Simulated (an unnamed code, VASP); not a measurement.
# LiSnBr3 in two plane-wave programs, part 2 of 2

Aim: how closely do two programs agree when they are given the same cell, functional and k mesh? The cell is generated by rule, not measured, and may not be a known phase. The cell is taken from a series of runs on this material, whose earlier steps may have relaxed, scaled, displaced or heated it; both programs get it as it stands.

VASP 6.6.1 and the unnamed code.

So far: The starting structure; the unnamed code: relaxation of cell and atoms, PBEsol.

## Step 3: VASP: relaxation of cell and atoms, PBEsol

Level of this step: VASP Kohn-Sham DFT of a periodic cell, PBEsol, VASP PAW PBE potentials, recommended; plane waves and PAW (Li_sv, Sn_d, Br); invented cell (VASP).

The same cell, functional, mesh and smearing now go to VASP, with its own data sets.

Lines of VASP's logs that name or quote its potential files are left out.

Contents of INCAR:

```
SYSTEM = LiSnBr3
ALGO = Normal
EDIFF = 1E-6
EDIFFG = -0.005
ENCUT = 600
GGA = PS
IBRION = 2
ISIF = 3
ISMEAR = 0
LASPH = .TRUE.
LCHARG = .FALSE.
LREAL = .FALSE.
LWAVE = .FALSE.
NELM = 80
NSW = 100
PREC = Accurate
SIGMA = 0.02
```

Contents of POSCAR:

```
LiSnBr3
1.0
    5.9976000000      0.0000000000      0.0000000000
    0.0000000000      5.9976000000      0.0000000000
    0.0000000000      0.0000000000      5.9976000000
Li Sn Br
1 1 3
Direct
    0.0000000000      0.0000000000      0.0000000000
    0.5000000000      0.5000000000      0.5000000000
    0.5000000000      0.5000000000      0.0000000000
    0.5000000000      0.0000000000      0.5000000000
    0.0000000000      0.5000000000      0.5000000000
```

Contents of KPOINTS:

```
k-points
0
G
  4 4 4
  0 0 0
```

PAW data sets: Li_sv, Sn_d and Br (PBE family, release 64).

The run is started by

```bash
$ mpirun -np 1 vasp_std > vasp.out
```

Numbers of over 12 decimals in the logs are rounded to 6 here.

Log:

```text
[banner, memory and clock lines left out]
POSCAR found type information on POSCAR LiSnBr
 POSCAR found :  3 types and       5 ions
|                                                                             |
|                                                                             |
|     You enforced a specific xc type in the INCAR file but a different       |
|     [... a line on the potential file left out ...]
|     I HOPE YOU KNOW WHAT YOU ARE DOING!                                     |
|                                                                             |

 LDA part: xc-table for (Slater+PW92), standard interpolation
 POSCAR, INCAR and KPOINTS ok, starting setup
 FFT: planning ... GRIDC
 FFT: planning ... GRID_SOFT
 FFT: planning ... GRID
 WAVECAR not read
 entering main loop
N       E                     dE             d eps       ncg     rms          rms(c)
DAV:   1     0.324611404245E+03    0.32461E+03   -0.16600E+04   460   0.168E+03
DAV:   2     0.319359137667E+02   -0.29268E+03   -0.28683E+03   557   0.344E+02
DAV:   3    -0.134713109946E+02   -0.45407E+02   -0.44219E+02   544   0.132E+02
DAV:   4    -0.161037740929E+02   -0.26325E+01   -0.26236E+01   772   0.341E+01
DAV:   5    -0.161591233978E+02   -0.55349E-01   -0.55332E-01   614   0.427E+00    0.498E+00
DAV:   6    -0.154044591387E+02    0.75466E+00   -0.13178E+00   608   0.661E+00    0.264E+00
DAV:   7    -0.152850154836E+02    0.11944E+00   -0.47293E-01   674   0.312E+00    0.107E+00
DAV:   8    -0.152800575108E+02    0.49580E-02   -0.70106E-02   658   0.216E+00    0.280E-01
DAV:   9    -0.152804095659E+02   -0.35206E-03   -0.17676E-02   608   0.855E-01    0.208E-01
DAV:  10    -0.152821054499E+02   -0.16959E-02   -0.38114E-03   537   0.387E-01    0.521E-02
DAV:  11    -0.152822227284E+02   -0.11728E-03   -0.61158E-04   648   0.165E-01    0.228E-02
DAV:  12    -0.152822489469E+02   -0.26218E-04   -0.64994E-05   596   0.616E-02    0.826E-03
DAV:  13    -0.152822504430E+02   -0.14961E-05   -0.43390E-06   573   0.199E-02    0.391E-03
DAV:  14    -0.152822509831E+02   -0.54011E-06   -0.13407E-06   377   0.113E-02
   1 F= -.15282251E+02 E0= -.15282251E+02  d E =-.152823E+02
[...]
2 F= -.15470176E+02 E0= -.15470176E+02  d E =-.187925E+00
[...]
3 F= -.15498990E+02 E0= -.15498990E+02  d E =-.216739E+00
       N       E                     dE             d eps       ncg     rms          rms(c)
DAV:   1    -0.155012350361E+02   -0.22455E-02   -0.46343E-02   610   0.225E+00    0.252E-01
DAV:   2    -0.154994472759E+02    0.17878E-02   -0.36219E-03   615   0.594E-01    0.105E-01
DAV:   3    -0.154990970954E+02    0.35018E-03   -0.13189E-03   624   0.337E-01    0.406E-02
DAV:   4    -0.154990883245E+02    0.87710E-05   -0.28415E-05   577   0.433E-02    0.314E-02
DAV:   5    -0.154990832996E+02    0.50249E-05   -0.11833E-05   693   0.349E-02    0.557E-03
DAV:   6    -0.154990835334E+02   -0.23384E-06   -0.15656E-06   370   0.154E-02
   4 F= -.15499084E+02 E0= -.15499084E+02  d E =-.216833E+00
[... lines that VASP prints between these steps are left out, but for these:]
 ZBRENT: extrapolating
 reached required accuracy - stopping structural energy minimisation
```

From OUTCAR (step 3):

```text
 ion  position               nearest neighbor table
   1  0.000  0.000  0.000-
   2  0.500  0.500  0.500-   3 3.00   4 3.00   5 3.00   3 3.00   4 3.00   5 3.00
   3  0.500  0.500  0.000-   2 3.00   2 3.00
   4  0.500  0.000  0.500-   2 3.00   2 3.00
   5  0.000  0.500  0.500-   2 3.00   2 3.00

----------------------------------------------------------------------------------------

  volume of cell :     215.7409

  direct lattice vectors                    reciprocal lattice vectors
     5.997600000  0.000000000  0.000000000     0.166733360  0.000000000  0.000000000
     0.000000000  5.997600000  0.000000000     0.000000000  0.166733360  0.000000000
     0.000000000  0.000000000  5.997600000     0.000000000  0.000000000  0.166733360

 Following reciprocal coordinates:
            Coordinates               Weight
  0.000000  0.000000  0.000000      1.000000
  0.250000  0.000000  0.000000      6.000000
  0.500000  0.000000  0.000000      3.000000
  0.250000  0.250000  0.000000     12.000000
  0.500000  0.250000  0.000000     12.000000
  0.500000  0.500000  0.000000      3.000000
  0.250000  0.250000  0.250000      8.000000
  0.500000  0.250000  0.250000     12.000000
  0.500000  0.500000  0.250000      6.000000
  0.500000  0.500000  0.500000      1.000000
   k-points           NKPTS =     10   k-points in BZ     NKDIM =     10   number of bands    NBANDS=     23
   number of dos      NEDOS =    301   number of ions     NIONS =      5
   total plane-waves  NPLWV = 110592
   dimension x,y,z NGX =    48 NGY =   48 NGZ =   48
   dimension x,y,z NGXF=    96 NGYF=   96 NGZF=   96
   ions per type =               1   1   3
   NGX,Y,Z   is equivalent  to a cutoff of  13.30, 13.30, 13.30 a.u.
   NGXF,Y,Z  is equivalent  to a cutoff of  26.61, 26.61, 26.61 a.u.
 SYSTEM =  LiSnBr3
[...]
5     -20.1277      2.00000
      6     -20.1275      2.00000
      7     -13.9348      2.00000
      8     -13.4623      2.00000
      9     -13.3709      2.00000
     10      -5.2451      2.00000
     11      -3.6305      2.00000
     12      -3.6305      2.00000
     13      -2.4760      2.00000
     14      -1.3696      2.00000
     15      -1.3696      2.00000
     16      -1.2998      2.00000
     17      -1.2056      2.00000
     18      -1.2056      2.00000
     19      -0.9989      2.00000
     20       2.8988      0.00000
     21       5.1847      0.00000
     22       5.2837      0.00000
     23       5.8992      0.00000

 k-point     3 :       0.5000    0.0000    0.0000
  band No.  band energies     occupation
      1     -47.7627      2.00000
      2     -20.1692      2.00000
      3     -20.1605      2.00000
      4     -20.1278      2.00000
      5     -20.1278      2.00000
      6     -20.1275      2.00000
      7     -13.8140      2.00000
      8     -13.6023      2.00000
      9     -13.3697      2.00000
     10      -5.6380      2.00000
     11      -3.5490      2.00000
     12      -3.5490      2.00000
     13      -2.0768      2.00000
     14      -1.5231      2.00000
     15      -1.5231      2.00000
     16      -1.3594      2.00000
     17      -1.1967      2.00000
     18      -1.1967      2.00000
     19      -0.0393      2.00000
     20       3.3377      0.00000
     21       3.8418      0.00000
     22       4.1724      0.00000
     23       5.7242      0.00000

 k-point     4 :       0.2500    0.2500    0.0000
  band No.  band energies     occupation
      1     -47.7627      2.00000
      2     -20.1671      2.00000
      3     -20.1626      2.00000
      4     -20.1278      2.00000
      5     -20.1277      2.00000
      6     -20.1277      2.00000
      7     -13.8695      2.00000
      8     -13.4882      2.00000
      9     -13.4225      2.00000
     10      -5.8158      2.00000
     11      -3.5568      2.00000
     12      -2.9178      2.00000
     13      -2.2999      2.00000
     14      -1.6224      2.00000
     15      -1.3701      2.00000
     16      -1.3389      2.00000
     17      -1.3083      2.00000
     18      -1.0049      2.00000
     19      -0.7275      2.00000
     20       3.2760      0.00000
     21       4.8789      0.00000
     22       4.9484      0.00000
     23       5.4357      0.00000

 k-point     5 :       0.5000    0.2500    0.0000
  band No.  band energies     occupation
      1     -47.7627      2.00000
      2     -20.1665      2.00000
      3     -20.1588      2.00000
      4     -20.1280      2.00000
      5     -20.1278      2.00000
      6     -20.1277      2.00000
      7     -13.7536      2.00000
      8     -13.6005      2.00000
      9     -13.4387      2.00000
     10      -6.1614      2.00000
     11      -3.4742      2.00000
     12      -2.5960      2.00000
     13      -2.2322      2.00000
     14      -1.7045      2.00000
     15      -1.5080      2.00000
     16      -1.3411      2.00000
     17      -1.3215      2.00000
     18      -0.9455      2.00000
     19       0.2510      2.00000
     20       3.1512      0.00000
     21       3.8859      0.00000
     22       4.4942      0.00000
     23       5.0017      0.00000

------------------------ aborting loop because EDIFF is reached ----------------------------------------

  FORCE on cell =-STRESS in cart. coord.  units (eV):
  Direction    XX          YY          ZZ          XY          YZ          ZX
  --------------------------------------------------------------------------------------
  augment   177.52368   177.52368   177.52368     0.00000     0.00000    -0.00000
  -------------------------------------------------------------------------------------
  Total        0.0009859      0.0009859      0.0009859     -0.0000000      0.0000000     -0.0000000
  in kB        0.0083897      0.0083897      0.0083897     -0.0000000      0.0000000     -0.0000000
  external PRESSURE =       0.0083897 kB  Pullay stress =       0.0000000 kB

 VOLUME and BASIS-vectors are now :
 -----------------------------------------------------------------------------
  energy-cutoff  :      600.00
  volume of cell :      188.27
      direct lattice vectors                 reciprocal lattice vectors
     5.731391225 -0.000000000  0.000000000     0.174477707  0.000000000  0.000000000
    -0.000000000  5.731391225  0.000000000     0.000000000  0.174477707  0.000000000
    -0.000000000 -0.000000000  5.731391225    -0.000000000 -0.000000000  0.174477707

 POSITION                                       TOTAL-FORCE (eV/Angst)
 -----------------------------------------------------------------------------------
      0.00000      0.00000      0.00000        -0.000000      0.000000      0.000000
      2.86570      2.86570      2.86570         0.000000     -0.000000      0.000000
      2.86570      2.86570      0.00000        -0.000000      0.000000      0.000000
      2.86570     -0.00000      2.86570        -0.000000      0.000000      0.000000
     -0.00000      2.86570      2.86570        -0.000000      0.000000      0.000000
 -----------------------------------------------------------------------------------
    total drift:                                0.000000     -0.000000     -0.000000

  FREE ENERGIE OF THE ION-ELECTRON SYSTEM (eV)
  ---------------------------------------------------
  free  energy   TOTEN  =       -15.4990835334 eV

  energy  without entropy=      -15.4990835330  energy(sigma->0) =      -15.49908353

 reached required accuracy - stopping structural energy minimisation

[... 5 further parts left out ...]
```

CONTCAR:

```
LiSnBr3
   1.00000000000000
     5.7313912254736907   -0.0000000000000000    0.0000000000000000
    -0.0000000000000000    5.7313912254736907    0.0000000000000000
    -0.0000000000000000   -0.0000000000000000    5.7313912254736907
  Li              Sn              Br
     1     1     3
Direct
     0.0000000000000000    0.0000000000000000    0.0000000000000000
     0.5000000000000000    0.5000000000000000    0.5000000000000000
     0.5000000000000000    0.5000000000000000    0.0000000000000000
     0.5000000000000000    0.0000000000000000    0.5000000000000000
     0.0000000000000000    0.5000000000000000    0.5000000000000000
```

## Step 4: Comparison

Known differences besides the potentials themselves: the cutoff is 420 eV in the unnamed code and 600 eV in VASP; the unnamed code makes its cores anew for this functional, VASP keeps those of its PBE data sets; the unnamed code adds a Pulay correction to the stress that steers its cell, VASP none. Total energies have different zeros and are not compared.

The two programs side by side:

```csv
quantity,unnamed code,VASP,difference
volume (Å³),188.54,188.27,+0.14 %
"edge a after relaxation, in the typed setting (Å)",5.734,5.731,+0.05 %
```

## Step 5: Summary of results

* difference in volume (relaxation of cell and atoms, PBEsol): 0.14 %

In words: The difference in volume is 0.14 % (relaxation of cell and atoms, PBEsol), within the 1.2 % picked in this series as the mark of a large difference, as far as the stopping tolerances let one tell. How closely two codes agree says nothing of how well the functional describes the real material.

[Lines on the potential files, build, host, timing and source positions are cut from VASP's logs without a mark.]

[Logs are printed without paths, hosts, clocks, repeated set-up lines and the standing remarks that a program may print on its own settings, such as how far it seeks lower states.]

[Hosts, paths, dates, database ids (printed as entryN), source tags and the programs' standing remarks are cut or masked in the printed files.]

[VASP runs that did not converge can be left out without a line of their own.]
